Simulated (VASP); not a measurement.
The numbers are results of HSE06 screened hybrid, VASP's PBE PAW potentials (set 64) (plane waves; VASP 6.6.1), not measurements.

VASP input:

INCAR:
```
! general
SYSTEM   = Al32As31
PREC     = Normal
ENCUT    = 400
LREAL    = Auto
LASPH    = .True.
ISYM     = 0
NELECT   = 252.0

! electronic loop
EDIFF    = 1E-5
NELM     = 50
NELMIN   = 4
ALGO     = Normal
LMAXMIX  = 4

! smearing
ISMEAR   = 0
SIGMA    = 0.05

! functional
GGA      = PE
LHFCALC  = .True.
AEXX     = 0.25
HFSCREEN = 0.2
PRECFOCK = Fast

! spin
ISPIN    = 2
MAGMOM   = 63*0.0317
NUPDOWN  = 2

! ions
ISIF     = 0

! output
LWAVE    = .False.
LCHARG   = .False.
LORBIT   = 10
```

File POSCAR:
```
Al32As31
22.9296920
  0.5000000092   0.0000000000   0.0000000000
  0.0000000000   0.5000000092   0.0000000000
  0.0000000000   0.0000000000   0.5000000092
Al As
32 31
Cart
  0.2491153150   0.0005795902   0.0001493051
  0.3752491030   0.1247519055   0.4995590768
  0.3754549994   0.4998956132   0.1252755736
  0.4997312912   0.0003660270   0.4998027769
  0.1256485788   0.1241089890   0.0002160454
  0.2498860388   0.2503597059   0.4996016993
  0.3758919689   0.3745235455   0.0002000706
  0.1255256885   0.0006619068   0.1245557681
  0.2495282789   0.1242677830   0.1247467621
  0.3751217301   0.2500325568   0.1255956663
  0.2497790440   0.4999739786   0.2499693520
  0.3748789434   0.1256382672   0.2491509618
  0.3758055052   0.0008586715   0.3747225901
  0.4994724210   0.2508844685   0.0003186769
  0.1252764869   0.3746400416   0.4998367685
  0.0001567948   0.1245846661   0.1251928934
  0.1248015897   0.2504378689   0.1252842171
  0.2496833841   0.3751533530   0.1251534828
  0.4994572824   0.0007079644   0.2505079535
  0.1248165145   0.1246545679   0.2499035419
  0.2496764773   0.2506564444   0.2502990720
  0.3754548968   0.3752597020   0.2499317831
  0.1253128056   0.0003703335   0.3752328938
  0.2498558385   0.1246960745   0.3754468000
  0.3753824082   0.2503344474   0.3755968591
  0.4995556941   0.3744843940   0.1245738941
  0.0002189641   0.2504901057   0.2499800561
  0.1256012110   0.3745414329   0.2505606566
  0.4995644803   0.1241257072   0.3750162498
  0.1255300508   0.2509773906   0.3749604239
  0.2491466833   0.3745704333   0.3750666215
  0.4997620559   0.3747225157   0.3752704293
  0.3132544226   0.0630110626   0.0631831586
  0.4367273890   0.1868536907   0.0634163251
  0.4367575377   0.0633070200   0.1869965294
  0.0624568285   0.0625298843   0.0624434146
  0.1882694626   0.1882845130   0.0633781617
  0.3119871965   0.3118100832   0.0633987413
  0.4375736570   0.4376133285   0.0625103554
  0.1882295336   0.0632296436   0.1882362059
  0.4369081223   0.3119465608   0.1881058540
  0.3120379505   0.0636120924   0.3113700868
  0.4369270318   0.1881258749   0.3118445286
  0.4374488219   0.0625908066   0.4376208669
  0.0626035126   0.3125191737   0.0625210645
  0.1874497691   0.4374659516   0.0624716311
  0.0624752664   0.1875190248   0.1875503463
  0.1881575623   0.3119048021   0.1869716475
  0.3125174106   0.4375399171   0.1875418100
  0.0625814873   0.0625379354   0.3126121289
  0.1881359833   0.1869136900   0.3118536582
  0.3132017839   0.3120706136   0.3120102943
  0.4375563978   0.4375823324   0.3126234459
  0.1875905547   0.0625767430   0.4374368118
  0.3125221664   0.1875197384   0.4375265813
  0.4375263070   0.3125015367   0.4375733655
  0.0625357607   0.4375768582   0.1875268178
  0.0625320451   0.3125993583   0.3126007252
  0.1875718734   0.4376311900   0.3126182265
  0.0625792002   0.1875264070   0.4376329692
  0.1875746970   0.3124559909   0.4376655862
  0.3125574697   0.4376609957   0.4375266100
  0.0625485805   0.4375355008   0.4375499202
```

File KPOINTS:
```
Automatic mesh
0
Gamma
1 1 1
0 0 0
```

POTCAR, in this order: Al As (PBE.64 set). Program: vasp_gam. Read from the step before: WAVECAR.

Output

File OSZICAR:
```
       N       E                     dE             d eps       ncg     rms          rms(c)
DAV:   1    -0.333418212367E+03   -0.33342E+03   -0.21770E+01   738   0.988E+00    0.436E+01
DAV:   2    -0.333590270327E+03   -0.17206E+00   -0.74210E-01   754   0.190E+00    0.337E+01
DAV:   3    -0.333559505962E+03    0.30764E-01   -0.22411E-02   744   0.322E-01    0.210E+01
DAV:   4    -0.333547311035E+03    0.12195E-01   -0.57286E-03   689   0.143E-01    0.125E+01
DAV:   5    -0.333543230432E+03    0.40806E-02   -0.17071E-03   714   0.750E-02    0.741E+00
DAV:   6    -0.333541825133E+03    0.14053E-02   -0.45593E-04   713   0.403E-02    0.435E+00
DAV:   7    -0.333541353623E+03    0.47151E-03   -0.15226E-04   714   0.240E-02    0.251E+00
DAV:   8    -0.333541208305E+03    0.14532E-03   -0.50678E-05   610   0.143E-02    0.144E+00
DAV:   9    -0.333541170278E+03    0.38027E-04   -0.18349E-05   410   0.969E-03    0.842E-01
DAV:  10    -0.333541164586E+03    0.56914E-05   -0.10005E-05   362   0.743E-03
   1 F= -.33354116E+03 E0= -.33354116E+03  d E =-.119301E-04  mag=     2.0000
```

File OUTCAR:
```
------------------------ aborting loop because EDIFF is reached ----------------------------------------
  volume of cell :     1506.97
      direct lattice vectors                 reciprocal lattice vectors
    11.464846211  0.000000000  0.000000000     0.087223150  0.000000000  0.000000000
     0.000000000 11.464846211  0.000000000     0.000000000  0.087223150  0.000000000
     0.000000000  0.000000000 11.464846211     0.000000000  0.000000000  0.087223150
  FREE ENERGIE OF THE ION-ELECTRON SYSTEM (eV)
  ---------------------------------------------------
  free  energy   TOTEN  =      -333.5411645865 eV

  energy  without entropy=     -333.5411526563  energy(sigma->0) =     -333.54115862

  exchange ACFDT corr.  =         0.00000000  see jH, gK, PRB 81, 115126

 total charge

# of ion       s       p       d       tot
------------------------------------------
    1        0.451   0.369   0.000   0.820
    2        0.446   0.376   0.000   0.822
    3        0.446   0.376   0.000   0.822
    4        0.446   0.373   0.000   0.820
    5        0.451   0.368   0.000   0.819
    6        0.446   0.376   0.000   0.821
    7        0.451   0.368   0.000   0.819
    8        0.451   0.368   0.000   0.819
    9        0.477   0.331   0.000   0.808
   10        0.477   0.329   0.000   0.806
   11        0.446   0.376   0.000   0.822
   12        0.477   0.328   0.000   0.805
   13        0.451   0.368   0.000   0.819
   14        0.451   0.368   0.000   0.819
   15        0.446   0.373   0.000   0.820
   16        0.446   0.376   0.000   0.822
   17        0.446   0.376   0.000   0.822
   18        0.446   0.375   0.000   0.821
   19        0.451   0.368   0.000   0.819
   20        0.446   0.376   0.000   0.822
   21        0.477   0.330   0.000   0.807
   22        0.446   0.375   0.000   0.821
   23        0.446   0.373   0.000   0.820
   24        0.446   0.375   0.000   0.821
   25        0.446   0.375   0.000   0.821
   26        0.451   0.368   0.000   0.820
   27        0.446   0.375   0.000   0.821
   28        0.451   0.368   0.000   0.819
   29        0.451   0.368   0.000   0.820
   30        0.451   0.368   0.000   0.819
   31        0.451   0.369   0.000   0.820
   32        0.446   0.373   0.000   0.819
   33        1.210   1.693   0.025   2.928
   34        1.210   1.691   0.025   2.926
   35        1.205   1.700   0.027   2.931
   36        1.205   1.711   0.025   2.941
   37        1.210   1.691   0.025   2.926
   38        1.210   1.691   0.025   2.926
   39        1.206   1.711   0.025   2.941
   40        1.205   1.701   0.027   2.932
   41        1.205   1.700   0.027   2.931
   42        1.210   1.691   0.025   2.926
   43        1.210   1.690   0.025   2.925
   44        1.200   1.719   0.027   2.946
   45        1.205   1.712   0.025   2.942
   46        1.205   1.710   0.025   2.940
   47        1.202   1.711   0.024   2.937
   48        1.205   1.700   0.027   2.931
   49        1.202   1.711   0.024   2.937
   50        1.205   1.711   0.025   2.942
   51        1.210   1.691   0.025   2.926
   52        1.210   1.692   0.025   2.927
   53        1.206   1.710   0.025   2.941
   54        1.200   1.719   0.027   2.945
   55        1.202   1.711   0.024   2.937
   56        1.200   1.718   0.027   2.945
   57        1.212   1.678   0.024   2.914
   58        1.205   1.711   0.025   2.942
   59        1.205   1.711   0.025   2.941
   60        1.212   1.678   0.024   2.914
   61        1.200   1.719   0.027   2.946
   62        1.212   1.678   0.024   2.914
   63        1.202   1.707   0.024   2.933
--------------------------------------------------
tot         51.845  64.501   0.781 117.127

 magnetization (x)

# of ion       s       p       d       tot
------------------------------------------
    1        0.001   0.005   0.000   0.006
    2        0.000   0.005   0.000   0.005
    3       -0.000   0.005   0.000   0.005
    4        0.000   0.005   0.000   0.006
    5        0.001   0.005   0.000   0.006
    6        0.000   0.005   0.000   0.005
    7        0.001   0.005   0.000   0.006
    8        0.001   0.005   0.000   0.006
    9        0.002   0.003   0.000   0.005
   10        0.002   0.003   0.000   0.005
   11       -0.000   0.005   0.000   0.005
   12        0.003   0.003   0.000   0.005
   13        0.001   0.005   0.000   0.006
   14        0.001   0.005   0.000   0.006
   15        0.000   0.005   0.000   0.006
   16       -0.000   0.005   0.000   0.005
   17        0.000   0.005   0.000   0.005
   18       -0.000   0.005   0.000   0.005
   19        0.001   0.005   0.000   0.006
   20        0.000   0.005   0.000   0.005
   21        0.002   0.003   0.000   0.005
   22       -0.000   0.005   0.000   0.005
...
```
(Selected blocks of OUTCAR.)

**OUTCAR**
```
 val. band max:        4.8918184073   @ k =   0.0000   0.0000   0.0000

 cond. band min:       5.1706001266   @ k =   0.0000   0.0000   0.0000


 Fermi energy:         5.0312334834

 spin component 1

 k-point     1 :       0.0000    0.0000    0.0000
  band No.  band energies     occupation
      1      -9.8484      1.00000
      2      -9.0843      1.00000
      3      -9.0811      1.00000
      4      -9.0550      1.00000
      5      -9.0352      1.00000
      6      -9.0148      1.00000
      7      -8.9157      1.00000
      8      -8.5207      1.00000
      9      -8.4997      1.00000
     10      -8.4995      1.00000
     11      -8.4761      1.00000
     12      -8.4715      1.00000
     13      -8.4580      1.00000
     14      -8.4543      1.00000
     15      -8.4488      1.00000
     16      -8.4411      1.00000
     17      -8.3987      1.00000
     18      -8.3906      1.00000
     19      -8.3876      1.00000
     20      -8.3569      1.00000
     21      -8.3505      1.00000
     22      -8.3032      1.00000
     23      -8.0039      1.00000
     24      -7.8209      1.00000
     25      -7.7940      1.00000
     26      -7.7709      1.00000
     27      -7.7674      1.00000
     28      -7.7477      1.00000
     29      -7.7214      1.00000
     30      -7.7036      1.00000
     31      -7.6978      1.00000
     32      -3.1158      1.00000
     33      -2.9670      1.00000
     34      -2.9605      1.00000
     35      -2.9110      1.00000
     36      -2.7999      1.00000
     37      -2.7992      1.00000
     38      -2.7915      1.00000
     39      -2.4986      1.00000
     40      -2.4979      1.00000
     41      -2.4964      1.00000
     42      -2.4660      1.00000
     43      -2.4396      1.00000
     44      -2.4384      1.00000
     45      -2.4370      1.00000
     46      -1.9333      1.00000
     47      -1.9299      1.00000
     48      -1.9159      1.00000
     49      -1.9120      1.00000
...
```

The cell is charged, with a uniform compensating background. The supercell is sampled at Γ alone, which is coarse: total energies, pressure and levels can be off, energies of defects by several tenths of an eV.

The cell is a supercell with a defect, built from AlAs (zinc blende): vac_As, charge -1. The total moment was held at 2 μB (a triplet), and a singlet may lie lower. The moment is spread almost evenly over the Al atoms instead of gathering on the vacancy's neighbours, so the two unpaired electrons sit in states like the host's conduction band, not in a localised level of the vacancy. The printed "val. band max" is the highest of these filled states, not the host's valence band edge. The cell's shape comes from a PBE relaxation.
